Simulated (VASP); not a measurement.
# Mn monolayer on Al(111): relaxation and electronic structure, part 3 of 4

How does Mn monolayer on Al(111) behave as a surface?

VASP 6.6.1; PBE, spin-polarised from a ferromagnetic start; plane waves and PAW (Al, Mn).

Still holding for the runs below: The magnetic state follows from one typed start and may not be the lowest.

So far. Step 2 (Surface relaxation): The run ended after 19 ionic steps, 0.177 eV below its first step, once the forces on the free atoms met EDIFFG = -0.03.

## Step 3: Vacuum level and density of states (continued)

Valence density in the ca plane at fractional y = 0.001, with atoms of Al and Mn within 0.2 Å of it. It is the smooth field of the valence electrons, not physical close to the nuclei.

Values in e/Å³, 8 rows by 16 columns, each cell a mean:
```
0.2 0.2 0.1 0.2 0.2 0.2 0.2 0.2 0.8 2.0 0.1 0.0 0.0 0.0 0.0 0.0
0.2 0.2 0.2 0.2 0.2 0.2 0.2 0.2 0.2 0.2 0.1 0.0 0.0 0.0 0.0 0.0
0.2 0.2 0.2 0.2 0.2 0.2 0.2 0.2 0.3 0.3 0.1 0.0 0.0 0.0 0.0 0.0
0.2 0.2 0.1 0.2 0.2 0.1 0.1 0.2 1.1 3.0 0.1 0.0 0.0 0.0 0.0 0.0
0.2 0.2 0.1 0.2 0.2 0.2 0.2 0.2 0.8 2.1 0.1 0.0 0.0 0.0 0.0 0.0
0.2 0.2 0.2 0.2 0.2 0.2 0.2 0.2 0.2 0.2 0.1 0.0 0.0 0.0 0.0 0.0
0.2 0.2 0.2 0.2 0.2 0.2 0.2 0.2 0.3 0.4 0.1 0.0 0.0 0.0 0.0 0.0
0.2 0.2 0.1 0.2 0.2 0.1 0.1 0.2 1.1 3.0 0.1 0.0 0.0 0.0 0.0 0.0
```
Columns run along c (16.0 Å, from fractional 0.33 to 0.93 of the cell), rows up along a (5.7 Å). Atoms in or near the plane, at fractional coordinates: Al at (0.41, 0.00), Al at (0.41, 0.50), Mn at (0.67, 0.00), Mn at (0.67, 0.50).

The map of layer states is cut here 0.5 eV above the Fermi level, so it leaves out the states above that.

The vacuum level lies 3.96 eV above the Fermi level at the upper face; the two faces differ by 0.05 eV, the step that the slab's dipole of -0.004 e·Å makes.

The program found no field-free point at its default tolerance, but its printed level agrees with the flat part of the planar average.

On this mesh the fine structure of the density of states is sampling noise, and high empty states may be cut by the number of bands.

## Step 4: Tunnelling image, filled states within 1 eV

A partial density over this window, at constant height above the top atom, is the Tersoff-Hamann picture of a tunnelling image.

Contents of INCAR:

```
SYSTEM = MnAl4
PREC = Normal
ENCUT = 300
EDIFF = 1E-05
NELM = 120
ISMEAR = -1
SIGMA = 0.1
LREAL = .FALSE.
ALGO = Fast
GGA = PE
NBANDS = 56
ISPIN = 2
MAGMOM = 0 0 0 0 0 0 0 0 4 4
LASPH = .TRUE.
LMAXMIX = 4
LWAVE = .FALSE.
LCHARG = .FALSE.
ISTART = 1
LPARD = .TRUE.
NBMOD = -3
EINT = -1 0
LSEPB = .FALSE.
LSEPK = .FALSE.
```

Contents of POSCAR:

```
MnAl4
1.0
    5.7275649276      0.0000000000      0.0000000000
    1.4318912319      2.4801083646      0.0000000000
    0.0000000000      0.0000000000     26.3530743609
Al Mn
8 2
Direct
    0.3326800157      0.6673199843      0.3256641763
    0.8326800157      0.6673199843      0.3256641763
    0.0006038486      0.9993961514      0.4143649601
    0.5006038486      0.9993961514      0.4143649601
    0.1678772803      0.3321227197      0.5015759886
    0.6678772803      0.3321227197      0.5015759886
    0.3329159411      0.6670840589      0.5897891003
    0.8329159411      0.6670840589      0.5897891003
    0.9992562442      0.0007437558      0.6686057747
    0.4992562442      0.0007437558      0.6686057747
```

Contents of KPOINTS:

```
Automatic mesh
0
Gamma
6 11 1
0 0 0
```

Potentials, in the order of the species: Al and Mn (PBE family, release 64).

The run starts from files that an earlier step left in the folder.

Started as:

```console
$ mpirun -np 4 vasp_std
```

The program printed:

```text
[banner, memory and clock lines left out]
running    4 mpi-ranks, on    1 nodes
 distrk:  each k-point on    4 cores,    1 groups
 distr:  one band on    1 cores,    4 groups

 POSCAR found type information on POSCAR AlMn
 POSCAR found :  2 types and      10 ions
 LDA part: xc-table for (Slater+PW92), standard interpolation
|                                                                             |
|           W    W    AA    RRRRR   N    N  II  N    N   GGGG   !!!           |
|           W    W   A  A   R    R  NN   N  II  NN   N  G    G  !!!           |
|           W    W  A    A  R    R  N N  N  II  N N  N  G       !!!           |
|           W WW W  AAAAAA  RRRRR   N  N N  II  N  N N  G  GGG   !            |
|           WW  WW  A    A  R   R   N   NN  II  N   NN  G    G                |
|           W    W  A    A  R    R  N    N  II  N    N   GGGG   !!!           |
|                                                                             |
|     Your reciprocal lattice and k-lattice belong to different lattice       |
|     classes:                                                                |
|                                                                             |
|        The reciprocal lattice is simple orthorhombic,                       |
|        whereas your k-lattice is simple monoclinic.                         |
|                                                                             |
|     Results are often still useful ...                                      |
|                                                                             |

 found WAVECAR, reading the header
 POSCAR, INCAR and KPOINTS ok, starting setup
 FFT: planning ... GRIDC
 FFT: planning ... GRID_SOFT
 FFT: planning ... GRID
 reading WAVECAR
 the WAVECAR file was read successfully
Calculating partial charge density.
NDMOD =  -3
Energy range w.r.t. Fermi energy from INCAR:   -1.000   0.000
Efermi =    0.998
No KPOINTS given: use all of them.

*****************************************************
* Parameters from pardens
*****************************************************

NBMOD is set to  -3
Selected energy range (EINT)   -0.0023   0.9977
Selected all k-points to calculate charge density.
k-point no.    1; bands inside the range    5
  15  16  22  23  24
k-point no.    2; bands inside the range    5
  14  15  22  23  24
k-point no.    3; bands inside the range    4
  12  13  14  22
k-point no.    4; bands inside the range    2
  21  22
k-point no.    5; bands inside the range    5
  14  15  22  23  24
k-point no.    6; bands inside the range    5
  14  15  22  23  24
k-point no.    7; bands inside the range    4
  13  14  22  23
k-point no.    8; bands inside the range    4
  12  13  21  22
k-point no.    9; bands inside the range    4
  12  13  21  22
k-point no.   10; bands inside the range    4
  13  14  22  23
k-point no.   11; bands inside the range    3
  13  14  22
k-point no.   12; bands inside the range    3
  13  14  22
k-point no.   13; bands inside the range    3
  13  14  22
k-point no.   14; bands inside the range    6
  12  13  14  20  21  22
k-point no.   15; bands inside the range    5
  11  12  13  14  21
k-point no.   16; bands inside the range    5
  12  13  14  20  21
k-point no.   17; bands inside the range    7
  12  13  14  15  20  21  22
k-point no.   18; bands inside the range    5
  14  15  16  22  23
k-point no.   19; bands inside the range    5
  15  16  22  23  24
k-point no.   20; bands inside the range    7
  13  14  15  20  21  22  23
k-point no.   21; bands inside the range    8
  11  12  13  14  15  20  21  22
k-point no.   22; bands inside the range    8
  11  12  13  14  15  20  21  22
k-point no.   23; bands inside the range    6
  14  15  16  22  23  24
k-point no.   24; bands inside the range    8
  12  13  14  15  16  21  22  23
k-point no.   25; bands inside the range    5
  14  15  16  22  23
k-point no.   26; bands inside the range    7
  13  14  15  16  17  22  23
k-point no.   27; bands inside the range    6
  14  15  16  21  22  23
k-point no.   28; bands inside the range    8
  13  14  15  16  21  22  23  24
k-point no.   29; bands inside the range    7
  15  16  17  21  22  23  24
k-point no.   30; bands inside the range    6
  14  15  16  22  23  24
k-point no.   31; bands inside the range    9
  13  14  15  16  17  20  21  22  23
k-point no.   32; bands inside the range   10
  13  14  15  16  17  19  20  21  22  23
k-point no.   33; bands inside the range    7
  14  15  16  21  22  23  24
k-point no.   34; bands inside the range    6
  15  16  17  22  23  24
Finished calculating partial charge density.
VASP will stop now.
```

Elapsed: 1.8 s, on 4 MPI ranks of AMD EPYC 9R45, shared host.

From OUTCAR (step 4):

```text
The static configuration has the point symmetry C_1h.

 Found     34 irreducible k-points:

   NELECT =      38.0000    total number of electrons

[... 8 parts as in an earlier step ...]
```

Local density of states in the window along a and b. Constant height, 2.5 Å above the top atom.

Ten even steps from '0' (1.20 × 1e-3 e/Å³) to '9' (1.44 × 1e-3 e/Å³), each cell a mean:
```
997532111123568997532111123568
987542111122467987542111122467
876543111012356876543111012356
666542110011245666542110011245
556542100001234556542100001234
455432110000123455432110000123
344432210000112344432210000112
334332210000012334332210000012
233332210000011233332210000011
223332210000001223332210000001
222332211000001222332211000001
122232211100011122232211100011
122222222111111122222222111111
222222222111111222222222111111
222222222222222222222222222222
222222222233332222222222233332
333222222333333333222222333333
433322223344444433322223344444
543322223344565543322223344565
654322223344677654322223344677
764432223345688764432223345688
875432222335688875432222335688
886432222235689886432222235689
997432221224679997432221224679
```
Columns: along a (fractional) from 0 to 0.979; rows upwards: along b (fractional) from 0 to 0.958.

Partial charge density in the ca plane at fractional y = 0.001, with atoms of Al and Mn within 0.2 Å of it. It is the smooth field of the valence electrons, not physical close to the nuclei.

Values in units of 1e-1 Å⁻³, 8 rows by 16 columns, each cell a mean:
```
0.2 0.3 0.2 0.3 0.3 0.2 0.3 0.3 1.2 3.3 0.2 0.0 0.0 0.0 0.0 0.0
0.3 0.2 0.3 0.2 0.3 0.3 0.3 0.3 0.3 0.4 0.1 0.0 0.0 0.0 0.0 0.0
0.3 0.3 0.3 0.2 0.3 0.3 0.3 0.3 0.4 0.7 0.1 0.0 0.0 0.0 0.0 0.0
0.2 0.3 0.1 0.3 0.3 0.2 0.2 0.4 1.7 4.8 0.3 0.0 0.0 0.0 0.0 0.0
0.2 0.3 0.2 0.3 0.3 0.2 0.3 0.4 1.2 3.4 0.2 0.0 0.0 0.0 0.0 0.0
0.3 0.2 0.3 0.2 0.3 0.3 0.3 0.3 0.3 0.4 0.1 0.0 0.0 0.0 0.0 0.0
0.3 0.3 0.3 0.2 0.3 0.3 0.3 0.3 0.4 0.7 0.1 0.0 0.0 0.0 0.0 0.0
0.2 0.3 0.1 0.3 0.3 0.2 0.2 0.4 1.7 4.8 0.3 0.0 0.0 0.0 0.0 0.0
```
Columns run along c (16.0 Å, from fractional 0.33 to 0.93 of the cell), rows up along a (5.7 Å). Atoms in or near the plane, at fractional coordinates: Al at (0.41, 0.00), Al at (0.41, 0.50), Mn at (0.67, 0.00), Mn at (0.67, 0.50).

Shared out to the nearest atoms, the partial charge density has 58 % on Al; its largest share on one atom is 21 % (Mn10), and it takes 8 of the 10 atoms to pass 80 %.

Between its 5th and 95th percentile the partial density varies by a factor of 1.2, which sets the contrast of the image.

## Step 5: Tunnelling image, empty states within 1 eV

A partial density over this window, at constant height above the top atom, is the Tersoff-Hamann picture of a tunnelling image.

Changes to INCAR since step 4:

```diff
@@ -20,3 +20,3 @@
 NBMOD = -3
-EINT = -1 0
+EINT = 0 1
 LSEPB = .FALSE.
```

POSCAR is that of step 4.

KPOINTS is that of step 4.

The WAVECAR or CHGCAR of an earlier step is read.

Started as:

```console
$ mpirun -np 4 vasp_std
```

The program printed:

```text
 found WAVECAR, reading the header
 POSCAR, INCAR and KPOINTS ok, starting setup
 FFT: planning ... GRIDC
 FFT: planning ... GRID_SOFT
 FFT: planning ... GRID
 reading WAVECAR
 the WAVECAR file was read successfully
Calculating partial charge density.
NDMOD =  -3
Energy range w.r.t. Fermi energy from INCAR:    0.000   1.000
Efermi =    0.998
No KPOINTS given: use all of them.

NBMOD is set to  -3
Selected energy range (EINT)    0.9977   1.9977
Selected all k-points to calculate charge density.
k-point no.    1; bands inside the range    5
  17  18  19  20  25
k-point no.    2; bands inside the range    6
  16  17  18  19  20  25
k-point no.    3; bands inside the range    8
  15  16  17  18  19  23  24  25
k-point no.    4; bands inside the range    6
  13  14  15  16  17  18
k-point no.    5; bands inside the range    6
  16  17  18  19  20  25
k-point no.    6; bands inside the range    6
  16  17  18  19  20  25
k-point no.    7; bands inside the range    7
  15  16  17  18  19  24  25
k-point no.    8; bands inside the range    7
  14  15  16  17  18  23  24
k-point no.    9; bands inside the range    6
  14  15  16  17  18  23
k-point no.   10; bands inside the range    7
  15  16  17  18  19  24  25
k-point no.   11; bands inside the range   10
  15  16  17  18  19  20  23  24  25  26
k-point no.   12; bands inside the range    9
  15  16  17  18  19  20  23  24  25
k-point no.   13; bands inside the range    9
  15  16  17  18  19  20  23  24  25
k-point no.   14; bands inside the range    7
  15  16  17  18  19  23  24
k-point no.   15; bands inside the range    3
  15  16  22
k-point no.   16; bands inside the range    6
  15  16  17  18  22  23
k-point no.   17; bands inside the range    9
  16  17  18  19  20  21  23  24  25
k-point no.   18; bands inside the range    7
  17  18  19  20  21  24  25
k-point no.   19; bands inside the range    7
  17  18  19  20  21  22  25
k-point no.   20; bands inside the range    8
  16  17  18  19  20  21  24  25
k-point no.   21; bands inside the range    6
  16  17  18  19  23  24
k-point no.   22; bands inside the range    6
  16  17  18  19  23  24
k-point no.   23; bands inside the range    7
  17  18  19  20  21  25  26
k-point no.   24; bands inside the range    8
  17  18  19  20  21  24  25  26
k-point no.   25; bands inside the range    7
  17  18  19  20  21  24  25
k-point no.   26; bands inside the range    7
  18  19  20  21  22  24  25
k-point no.   27; bands inside the range    8
[...]
Finished calculating partial charge density.
VASP will stop now.

[... 3 parts as in an earlier step ...]
```

Wall time 1.8 s (4 MPI ranks); 5.2 s of CPU time.

From OUTCAR (step 5):

```text
   NELECT =      38.0000    total number of electrons

[... 8 parts as in an earlier step ...]

[... 2 further parts left out ...]
```

Local density of states in the window along a and b. Constant height, 2.5 Å above the top atom.

Values in units of 1e-3 e/Å³, 12 rows by 16 columns, each cell a mean:
```
4.2 4.1 4.1 4.1 4.2 4.1 4.1 4.1 4.2 4.1 4.1 4.1 4.2 4.1 4.1 4.1
4.1 4.1 4.1 4.1 4.2 4.2 4.1 4.1 4.1 4.1 4.1 4.1 4.2 4.2 4.1 4.1
4.1 4.1 4.1 4.1 4.2 4.2 4.1 4.1 4.1 4.1 4.1 4.1 4.2 4.2 4.1 4.1
4.1 4.1 4.1 4.1 4.2 4.2 4.2 4.1 4.1 4.1 4.1 4.1 4.2 4.2 4.2 4.1
4.1 4.1 4.1 4.2 4.2 4.2 4.2 4.2 4.1 4.1 4.1 4.2 4.2 4.2 4.2 4.2
4.2 4.1 4.2 4.2 4.2 4.2 4.2 4.2 4.2 4.1 4.2 4.2 4.2 4.2 4.2 4.2
4.2 4.2 4.2 4.2 4.2 4.1 4.1 4.1 4.2 4.2 4.2 4.2 4.2 4.1 4.1 4.1
4.1 4.2 4.2 4.2 4.1 4.1 4.1 4.1 4.1 4.2 4.2 4.2 4.1 4.1 4.1 4.1
4.1 4.1 4.2 4.2 4.1 4.1 4.1 4.1 4.1 4.1 4.2 4.2 4.1 4.1 4.1 4.1
4.1 4.1 4.1 4.2 4.1 4.1 4.1 4.1 4.1 4.1 4.1 4.2 4.1 4.1 4.1 4.1
4.1 4.1 4.1 4.2 4.1 4.1 4.1 4.1 4.1 4.1 4.1 4.2 4.1 4.1 4.1 4.1
4.2 4.1 4.1 4.2 4.2 4.1 4.1 4.1 4.2 4.1 4.1 4.2 4.2 4.1 4.1 4.1
```
Columns: along a (fractional) from 0 to 0.979; rows upwards: along b (fractional) from 0 to 0.958.

Partial charge density in the ca plane at fractional y = 0.001, with atoms of Al and Mn within 0.2 Å of it. It is the smooth field of the valence electrons, not physical close to the nuclei.

Values in units of 1e-1 Å⁻³, 8 rows by 16 columns, each cell a mean:
```
0.3 0.3 0.2 0.2 0.3 0.2 0.2 0.3 1.9 4.8 0.5 0.1 0.0 0.0 0.0 0.0
0.3 0.2 0.3 0.3 0.3 0.3 0.3 0.2 0.3 0.6 0.3 0.1 0.0 0.0 0.0 0.0
0.3 0.3 0.3 0.2 0.3 0.3 0.3 0.2 0.4 0.9 0.4 0.1 0.0 0.0 0.0 0.0
0.3 0.3 0.1 0.2 0.3 0.2 0.2 0.3 2.8 6.9 0.5 0.1 0.0 0.0 0.0 0.0
0.3 0.3 0.2 0.2 0.3 0.2 0.2 0.3 2.0 4.8 0.5 0.1 0.0 0.0 0.0 0.0
0.3 0.2 0.3 0.3 0.3 0.3 0.3 0.2 0.3 0.6 0.3 0.1 0.0 0.0 0.0 0.0
0.3 0.3 0.3 0.2 0.3 0.3 0.3 0.2 0.4 1.0 0.4 0.1 0.0 0.0 0.0 0.0
0.3 0.3 0.1 0.2 0.3 0.2 0.2 0.3 2.8 6.9 0.5 0.1 0.0 0.0 0.0 0.0
```
Columns run along c (16.0 Å, from fractional 0.33 to 0.93 of the cell), rows up along a (5.7 Å). Atoms in or near the plane, at fractional coordinates: Al at (0.41, 0.00), Al at (0.41, 0.50), Mn at (0.67, 0.00), Mn at (0.67, 0.50).

Shared out to the nearest atoms, the partial charge density has 51 % on Mn; its largest share on one atom is 26 % (Mn10), and it takes 7 of the 10 atoms to pass 80 %.

Between its 5th and 95th percentile the partial density varies by a factor of 1.0, which sets the contrast of the image.

## Step 6: Putting the energies together

This step: slab, PBE; plane waves and PAW (VASP 6.6.1).

This step runs nothing: it gathers the runs above.

(Continued in part 4 of 4.)

[Lines on the potential files, build, host, timing and source positions are cut from VASP's logs without a mark.]

[Logs are printed without paths, hosts, clocks, repeated set-up lines and the standing remarks that a program may print on its own settings, such as how far it seeks lower states.]

[Hosts, paths, dates, database ids (printed as entryN), source tags and the programs' standing remarks are cut or masked in the printed files.]

[In band tables of VASP the shares of atoms and orbitals are scaled to a sum of 1 inside the atoms' spheres.]

[Runs that stopped without an error message from VASP are left out.]
